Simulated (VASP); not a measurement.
# LuP (P-6m2) in VASP: further runs

The runs below take LuP through single point, with PBEsol.

Program: VASP 6.6.1. These are calculated values, not measurements. Logs are shortened: lines on timing, memory, paths and dates and some standing lists are left out, and cuts for length are marked.

### Step 1. The cell of the first run

Symmetry: P-6m2, No. 187, hexagonal system. Conventional cell: a = 3.709 Å, b = 3.709 Å, c = 3.397 Å, α = 90.00°, β = 90.00°, γ = 120.00°. Within 3.8 Å of Lu (site symmetry -6m2) lie 6 P at 2.73 Å and 8 Lu at 3.40 to 3.71 Å. P (site symmetry -6m2) has 6 Lu at 2.73 Å and 8 P at 3.40 to 3.71 Å within 3.8 Å.

### Step 2. Single point, PBEsol (20.24 Å³/atom)

The input, INCAR:

```
  PREC = Accurate
  ENCUT = 520
  EDIFF = 1E-6
  ISMEAR = 0
  SIGMA = 0.05
  LREAL = F
  LASPH = T
  NELM = 80
  ALGO = Normal
  ISIF = 2
  LWAVE = F
  LCHARG = F
  GGA = PS
  NBANDS = 22
```

The input, KPOINTS:

```
Automatic mesh
0
Gamma
  10 10 8
```

The input, POSCAR:

```
LuP
1.0
    3.7094290937      0.0000000000      0.0000000000
   -1.8547145468      3.2124598287      0.0000000000
    0.0000000000      0.0000000000      3.3968113915
Lu P
1 1
Direct
    0.0000000000      0.0000000000      0.0000000000
    0.6666666667      0.3333333333      0.5000000000
```

Potentials or basis: VASP PAW PBE potentials, release 64 (Lu, P).

The run is started by

```
$ cat potpaw_PBE.64/Lu/POTCAR potpaw_PBE.64/P/POTCAR > POTCAR
$ mpirun -np 1 vasp_std > vasp.out
```

OUTCAR:

```text
PREC = Accurate
   ENCUT = 520
   EDIFF = 1E-6
   ISMEAR = 0
   LREAL = F
   LASPH = T
   NELM = 80
   ISIF = 2
   GGA = PS

 ion  position               nearest neighbor table
   1  0.000  0.000  0.000-   2 2.73   2 2.73   2 2.73   2 2.73   2 2.73   2 2.73
   2  0.667  0.333  0.500-   1 2.73   1 2.73   1 2.73   1 2.73   1 2.73   1 2.73

  LATTYP: Found a hexagonal cell.
 ALAT       =     3.7094290937
 C/A-ratio  =     0.9157234997

  Lattice vectors:

 A1 = (   3.7094290937,   0.0000000000,   0.0000000000)
 A2 = (  -1.8547145468,   3.2124598287,   0.0000000000)
 A3 = (   0.0000000000,   0.0000000000,   3.3968113915)

Analysis of symmetry for initial positions (statically):
=====================================================================
 Subroutine PRICEL returns:
 Original cell was already a primitive cell.

 Routine SETGRP: Setting up the symmetry group for a
 hexagonal supercell.

 Subroutine GETGRP returns: Found 12 space group operations
 (whereof 12 operations were pure point group operations)
 out of a pool of 24 trial point group operations.

The static configuration has the point symmetry D_3h.

Analysis of symmetry for dynamics (positions and initial velocities):
=====================================================================
 Subroutine PRICEL returns:
 Original cell was already a primitive cell.

 Routine SETGRP: Setting up the symmetry group for a
 hexagonal supercell.

 Subroutine GETGRP returns: Found 12 space group operations
 (whereof 12 operations were pure point group operations)
 out of a pool of 24 trial point group operations.

The dynamic configuration has the point symmetry D_3h.

 Subroutine INISYM returns: Found 12 space group operations
 (whereof 12 operations are pure point group operations),
 and found     1 'primitive' translations

----------------------------------------------------------------------------------------

                                     Primitive cell

  volume of cell :      40.4777

  direct lattice vectors                    reciprocal lattice vectors
     3.709429094  0.000000000  0.000000000     0.269583263  0.155643970  0.000000000
    -1.854714547  3.212459829  0.000000000     0.000000000  0.311287939  0.000000000
     0.000000000  0.000000000  3.396811391     0.000000000  0.000000000  0.294393737

  length of vectors
     3.709429094  3.709429094  3.396811391     0.311287939  0.311287939  0.294393737

  position of ions in fractional coordinates (direct lattice)
     0.000000000  0.000000000  0.000000000
     0.666666667  0.333333333  0.500000000

  ion indices of the primitive-cell ions
   primitive index   ion index
                 1           1
                 2           2

----------------------------------------------------------------------------------------

 KPOINTS: Automatic mesh

Automatic generation of k-mesh.
 Grid dimensions read from file:
 generate k-points for:   10   10    8

 Generating k-lattice:

  Cartesian coordinates                     Fractional coordinates (reciprocal lattice)
     0.026958326  0.015564397  0.000000000     0.100000000  0.000000000  0.000000000
     0.000000000  0.031128794  0.000000000     0.000000000  0.100000000  0.000000000
     0.000000000  0.000000000  0.036799217     0.000000000  0.000000000  0.125000000

  Length of vectors
     0.031128794  0.031128794  0.036799217

  Shift w.r.t. Gamma in fractional coordinates (k-lattice)
     0.000000000  0.000000000  0.000000000

 Subroutine IBZKPT returns following result:
 ===========================================

 Found     70 irreducible k-points:

 Following reciprocal coordinates:
            Coordinates               Weight
  0.000000  0.000000  0.000000      1.000000
  0.100000  0.000000  0.000000      6.000000
  0.200000  0.000000  0.000000      6.000000
  0.300000 -0.000000  0.000000      6.000000
  0.400000  0.000000  0.000000      6.000000
  0.500000 -0.000000  0.000000      3.000000
[... 16 lines left out ...]
  0.300000  0.100000  0.125000     24.000000
  0.400000  0.100000  0.125000     24.000000
 [... further k-points ...]
   k-points           NKPTS =     70   k-points in BZ     NKDIM =     70   number of bands    NBANDS=     22
   number of dos      NEDOS =    301   number of ions     NIONS =      2
   total plane-waves  NPLWV =  21952
   dimension x,y,z NGX =    28 NGY =   28 NGZ =   28
   dimension x,y,z NGXF=    56 NGYF=   56 NGZF=   56
   ions per type =               1   1
   NGX,Y,Z   is equivalent  to a cutoff of  12.55, 12.55, 13.70 a.u.
   NGXF,Y,Z  is equivalent  to a cutoff of  25.10, 25.10, 27.41 a.u.
 SYSTEM =  unknown system
   PREC   = accura    normal or accurate (medium, high low for compatibility)
   ISTART =      0    job   : 0-new  1-cont  2-samecut
   ICHARG =      2    charge: 1-file 2-atom 10-const
   ISPIN  =      1    spin polarized calculation?
   LNONCOLLINEAR =      F non collinear calculations
   LSORBIT =      F    spin-orbit coupling
   LASPH  =      T    aspherical Exc in radial PAW
   ENCUT  =  520.0 eV  38.22 Ry    6.18 a.u.   6.90  6.90  6.32*2*pi/ulx,y,z
   NELM   =     80;   NELMIN=  2; NELMDL= -5     # of ELM steps
   EDIFF  = 0.1E-05   stopping-criterion for ELM
   LREAL  =      F    real-space projection
   EDIFFG = 0.1E-04   stopping-criterion for IOM
   NSW    =      0    number of steps for IOM
   IBRION =     -1    ionic relax: 0-MD 1-quasi-New 2-CG
   NFREE  =      0    steps in history (QN), initial steepest desc. (CG)
   ISIF   =      2    stress and relaxation
   ISYM   =      2    0-nonsym 1-usesym 2-fastsym
   POTIM  = 0.5000    time-step for ionic-motion
   TEBEG  =    0.0;   TEEND  =   0.0 temperature during run
   PSTRESS=    0.0 pullay stress
   NELECT =      30.0000    total number of electrons
   NUPDOWN=      -1.0000    fix difference up-down
   EMIN   =  10.00;   EMAX   =-10.00  energy-range for DOS
   EFERMI =   0.00;   METHOD = LEGACY
   ISMEAR =     0;   SIGMA  =   0.05  broadening in eV -4-tet -1-fermi 0-gaus
   EFERMI_NEDOS =   21; number of points for ismear=-14 and -15
   IALGO  =     38    algorithm
   IMIX   =      4    mixing-type and parameters
     AMIX     =   0.40;   BMIX     =  1.00
     AMIX_MAG =   1.60;   BMIX_MAG =  1.00
  volume/ion in A,a.u.               =      20.24       136.58
  Fermi-wavevector in a.u.,A,eV,Ry     =   1.481528  2.799682 29.863768  2.194925
  Thomas-Fermi vector in A             =   2.595427
   LORBIT       =      0    0 simple, 1 ext, 2 COOP (PROOUT), +10 PAW based schemes
   GGA     = PS    functional components
   LHFCALC =     F    Hartree Fock is set to
   AEXX    =    0.0000 exact exchange contribution
   IVDW    =     0    specifies the selected vdW correction
   LEPSILON=     F    determine dielectric tensor
   LRPA    =     F    only Hartree local field effects (RPA)
 non-spin polarized calculation
 Gauss-broadening in eV      SIGMA  =   0.05
  energy-cutoff  :      520.00
  volume of cell :       40.48
 maximum number of plane-waves:      1105
 NGX is ok and might be reduce to    28
   NGX = 13   NGY = 13   NGZ = 13

 number of electron      30.0000013 magnetization

 Free energy of the ion-electron system (eV)
  ---------------------------------------------------
  ext. energy  EPLUGINS =         0.00000000
  ---------------------------------------------------
  free energy    TOTEN  =       -13.16238719 eV

  energy without entropy =      -13.16206650  energy(sigma->0) =      -13.16222684

 E-fermi :   4.4311     XC(G=0): -11.2399

 val. band max:        4.3367497832   @ k =   0.2000   0.1000   0.0000
 cond. band min:       4.4398495438   @ k =   0.1000   0.1000   0.0000
 fundamental gap:      0.1030997606
 Fermi energy:         4.4311041826

 k-point     1 :       0.0000    0.0000    0.0000
  band No.  band energies     occupation
      1     -51.2139      2.00000
      2     -21.9029      2.00000
      3     -21.9029      2.00000
      4     -21.6915      2.00000
      5      -6.9319      2.00000
      6      -0.0680      2.00000
[... 14 lines left out ...]
     21       9.8946      0.00000
     22      13.2561      0.00000

 k-point     2 :       0.1000    0.0000    0.0000
  band No.  band energies     occupation
      1     -51.2132      2.00000
      2     -21.9265      2.00000
      3     -21.9081      2.00000
      4     -21.6887      2.00000
      5      -6.7974      2.00000
      6      -0.0640      2.00000
[... 14 lines left out ...]
     21       9.8083      0.00000
     22      13.3807      0.00000

 k-point     3 :       0.2000    0.0000    0.0000
  band No.  band energies     occupation
      1     -51.2111      2.00000
      2     -21.9878      2.00000
      3     -21.9218      2.00000
      4     -21.6813      2.00000
      5      -6.4222      2.00000
      6      -0.0534      2.00000
[... 14 lines left out ...]
     21      10.2013      0.00000
     22      13.4431      0.00000

 k-point     4 :       0.3000   -0.0000    0.0000
  band No.  band energies     occupation
      1     -51.2086      2.00000
      2     -22.0620      2.00000
      3     -21.9387      2.00000
      4     -21.6722      2.00000
      5      -5.8954      2.00000
      6      -0.0647      2.00000
[... 14 lines left out ...]
     21      11.2507      0.00000
     22      14.1027      0.00000

 k-point     5 :       0.4000    0.0000    0.0000
  band No.  band energies     occupation
      1     -51.2066      2.00000
      2     -22.1209      2.00000
      3     -21.9522      2.00000
      4     -21.6648      2.00000
      5      -5.3877      2.00000
      6      -0.2710      2.00000
[... 417 lines left out ...]
 k-point    22 :       0.2000    0.1000    0.1250
  band No.  band energies     occupation
      1     -51.2076      2.00000
      2     -22.0235      2.00000
      3     -21.9329      2.00000
      4     -21.7295      2.00000
      5      -5.9246      2.00000
      6      -0.0588      2.00000
[... 14 lines left out ...]
     21      12.0809      0.00000
     22      12.9373      0.00000

 k-point    23 :       0.3000    0.1000    0.1250
  band No.  band energies     occupation
      1     -51.2053      2.00000
      2     -22.0847      2.00000
      3     -21.9522      2.00000
      4     -21.7199      2.00000
      5      -5.4431      2.00000
      6      -0.1115      2.00000
[... 14 lines left out ...]
     21      12.7864      0.00000
     22      13.4698      0.00000

 k-point    24 :       0.4000    0.1000    0.1250
  band No.  band energies     occupation
      1     -51.2040      2.00000
      2     -22.1219      2.00000
      3     -21.9641      2.00000
      4     -21.7139      2.00000
      5      -5.0971      2.00000
      6      -0.2609      2.00000
[... 14 lines left out ...]
     21      12.3172      0.00000
     22      13.8026      0.00000

 [... further k-points ...]

------------------------ aborting loop because EDIFF is reached ----------------------------------------

  FORCE on cell =-STRESS in cart. coord.  units (eV):
  Direction    XX          YY          ZZ          XY          YZ          ZX
  --------------------------------------------------------------------------------------
  -------------------------------------------------------------------------------------
  Total        1.1239049      1.1239049      1.1563841      0.0000000      0.0000000      0.0000000
  in kB       44.4860593     44.4860593     45.7716395      0.0000000      0.0000000      0.0000000
  external PRESSURE =      44.9145860 kB  Pullay stress =       0.0000000 kB

 VOLUME and BASIS-vectors are now :
 -----------------------------------------------------------------------------
  energy-cutoff  :      520.00
  volume of cell :       40.48
      direct lattice vectors                 reciprocal lattice vectors
     3.709429094  0.000000000  0.000000000     0.269583263  0.155643970  0.000000000
    -1.854714547  3.212459829  0.000000000     0.000000000  0.311287939  0.000000000
     0.000000000  0.000000000  3.396811391     0.000000000  0.000000000  0.294393737

 POSITION                                       TOTAL-FORCE (eV/Angst)
 -----------------------------------------------------------------------------------
      0.00000      0.00000      0.00000         0.000000     -0.000000      0.000000
      1.85471      1.07082      1.69841        -0.000000      0.000000      0.000000
 -----------------------------------------------------------------------------------
    total drift:                               -0.000000      0.000000      0.000000

  FREE ENERGIE OF THE ION-ELECTRON SYSTEM (eV)
  ---------------------------------------------------
  free  energy   TOTEN  =       -13.1623871900 eV

  energy  without entropy=      -13.1620664990  energy(sigma->0) =      -13.16222684
```

Wall time 64 s (1 thread of Intel Xeon 8259CL, shared host); peak memory 0.21 GiB.

Results:

```
Free energy            : -13.1624 eV
Pressure               : 4.5 GPa
Band gap on the k mesh : zero (bands 15 and 16 overlap by 0.35 eV)
```

Stress tensor (GPa, compression positive):
```
4.45 0.00 0.00
0.00 4.45 0.00
0.00 0.00 4.58
```

Caveat: the cell stands under pressure; the PAW data sets were made with another functional, which shifts forces and pressure a little; spin-orbit coupling is left out, which moves the levels of the heavy elements.

### Step 3. Single point, PBEsol (20.66 Å³/atom)

This run uses another cell than the first one, of 20.66 Å³/atom.

The input, INCAR:

```
SYSTEM = LuP
ALGO = Normal
EDIFF = 1E-6
ENCUT = 520
GGA = PS
ISIF = 2
ISMEAR = 0
LASPH = .TRUE.
LCHARG = .TRUE.
LELF = .TRUE.
LREAL = .FALSE.
LVHAR = .TRUE.
LWAVE = .FALSE.
NBANDS = 22
NELM = 80
PREC = Accurate
SIGMA = 0.05
```

The input, KPOINTS:

```
k-points
0
G
  10 10 8
  0 0 0
```

The input, POSCAR:

```
LuP
1.0
    3.7384057393      0.0000000000      0.0000000000
   -1.8692028696      3.2375543399      0.0000000000
    0.0000000000      0.0000000000      3.4140317384
Lu P
1 1
Direct
    0.0000000000      0.0000000000      0.0000000000
    0.6666666667      0.3333333333      0.5000000000
```

Potentials or basis: VASP PAW PBE potentials, release 64 (Lu, P).

The run is started by

```
$ cat potpaw_PBE.64/Lu/POTCAR potpaw_PBE.64/P/POTCAR > POTCAR
$ mpirun -np 1 vasp_std > vasp.out
```

OUTCAR:

```text
SYSTEM = LuP
   EDIFF = 1E-6
   ENCUT = 520
   GGA = PS
   ISIF = 2
   ISMEAR = 0
   LASPH = .TRUE.
   LREAL = .FALSE.
   NELM = 80
   PREC = Accurate

 ion  position               nearest neighbor table
   1  0.000  0.000  0.000-   2 2.75   2 2.75   2 2.75   2 2.75   2 2.75   2 2.75
   2  0.667  0.333  0.500-   1 2.75   1 2.75   1 2.75   1 2.75   1 2.75   1 2.75

  LATTYP: Found a hexagonal cell.
 ALAT       =     3.7384057393
 C/A-ratio  =     0.9132319969

  Lattice vectors:

 A1 = (   3.7384057393,   0.0000000000,   0.0000000000)
 A2 = (  -1.8692028696,   3.2375543399,   0.0000000000)
 A3 = (   0.0000000000,   0.0000000000,   3.4140317384)

Analysis of symmetry for initial positions (statically):
=====================================================================
 Subroutine PRICEL returns:
 Original cell was already a primitive cell.

 Routine SETGRP: Setting up the symmetry group for a
 hexagonal supercell.

 Subroutine GETGRP returns: Found 12 space group operations
 (whereof 12 operations were pure point group operations)
 out of a pool of 24 trial point group operations.

The static configuration has the point symmetry D_3h.

[... 158 lines left out ...]

  energy without entropy =      -13.17950677  energy(sigma->0) =      -13.17966428

 E-fermi :   4.3325     XC(G=0): -11.1368

 val. band max:        4.2095010355   @ k =   0.2000   0.1000   0.0000
 cond. band min:       4.3425492571   @ k =   0.1000   0.1000   0.0000
 fundamental gap:      0.1330482216
 Fermi energy:         4.3325082874

 k-point     1 :       0.0000    0.0000    0.0000
  band No.  band energies     occupation
      1     -51.4152      2.00000
      2     -22.1014      2.00000
      3     -22.1014      2.00000
      4     -21.8914      2.00000
      5      -6.9784      2.00000
      6      -0.2507      2.00000
[... 589 lines left out ...]
     21      12.0755      0.00000
     22      13.4806      0.00000

 [... further k-points ...]

------------------------ aborting loop because EDIFF is reached ----------------------------------------

  FORCE on cell =-STRESS in cart. coord.  units (eV):
  Direction    XX          YY          ZZ          XY          YZ          ZX
  --------------------------------------------------------------------------------------
  -------------------------------------------------------------------------------------
  Total        0.5712524      0.5712524      0.5997506      0.0000000     -0.0000000      0.0000000
  in kB       22.1496836     22.1496836     23.2546731      0.0000000     -0.0000000      0.0000000
  external PRESSURE =      22.5180134 kB  Pullay stress =       0.0000000 kB

 VOLUME and BASIS-vectors are now :
 -----------------------------------------------------------------------------
  energy-cutoff  :      520.00
  volume of cell :       41.32
      direct lattice vectors                 reciprocal lattice vectors
     3.738405739  0.000000000  0.000000000     0.267493704  0.154437562  0.000000000
    -1.869202870  3.237554340  0.000000000     0.000000000  0.308875125  0.000000000
     0.000000000  0.000000000  3.414031738     0.000000000  0.000000000  0.292908818

 POSITION                                       TOTAL-FORCE (eV/Angst)
 -----------------------------------------------------------------------------------
      0.00000      0.00000      0.00000         0.000000      0.000000      0.000000
      1.86920      1.07918      1.70702        -0.000000      0.000000      0.000000
 -----------------------------------------------------------------------------------
    total drift:                               -0.000000      0.000000      0.000000

  FREE ENERGIE OF THE ION-ELECTRON SYSTEM (eV)
  ---------------------------------------------------
  free  energy   TOTEN  =       -13.1798217906 eV

  energy  without entropy=      -13.1795067678  energy(sigma->0) =      -13.17966428
```

OSZICAR:

```text
N       E                     dE             d eps       ncg     rms          rms(c)
DAV:   1     0.128803247798E+03    0.12880E+03   -0.12204E+04  4214   0.441E+03
DAV:   2    -0.286336040749E+01   -0.13167E+03   -0.12557E+03  3566   0.477E+02
DAV:   3    -0.134169792216E+02   -0.10554E+02   -0.10394E+02  3596   0.823E+01
DAV:   4    -0.138404363598E+02   -0.42346E+00   -0.42191E+00  4348   0.153E+01
DAV:   5    -0.138531852843E+02   -0.12749E-01   -0.12747E-01  3928   0.246E+00    0.670E+00
DAV:   6    -0.132374899418E+02    0.61570E+00   -0.10836E+00  5156   0.396E+01    0.359E+00
DAV:   7    -0.131874872780E+02    0.50003E-01   -0.36596E-01  3682   0.466E+00    0.159E+00
DAV:   8    -0.131796680885E+02    0.78192E-02   -0.45039E-02  5160   0.319E+00    0.229E-01
DAV:   9    -0.131796794844E+02   -0.11396E-04   -0.37932E-03  4706   0.138E+00    0.121E-01
DAV:  10    -0.131798176910E+02   -0.13821E-03   -0.60083E-04  4604   0.271E-01    0.364E-02
DAV:  11    -0.131798213024E+02   -0.36114E-05   -0.51437E-05  4790   0.107E-01    0.162E-02
DAV:  12    -0.131798224553E+02   -0.11529E-05   -0.10085E-05  4718   0.508E-02    0.379E-03
DAV:  13    -0.131798217906E+02    0.66471E-06   -0.24149E-06  3592   0.280E-02
   1 F= -.13179822E+02 E0= -.13179664E+02  d E =-.315023E-03
```

Run time: 79 s. Hardware: 1 thread of Intel Xeon 8259CL, shared host; peak memory 0.21 GiB.

Results:

* Free energy: -13.1798 eV
* Pressure: 2.3 GPa
* Band gap on the k mesh: zero (bands 15 and 16 overlap by 0.34 eV)

Caveat: the PAW data sets were made with another functional, which shifts forces and pressure a little; spin-orbit coupling is left out, which moves the levels of the heavy elements.

(Part 1 of 2 ends here.)
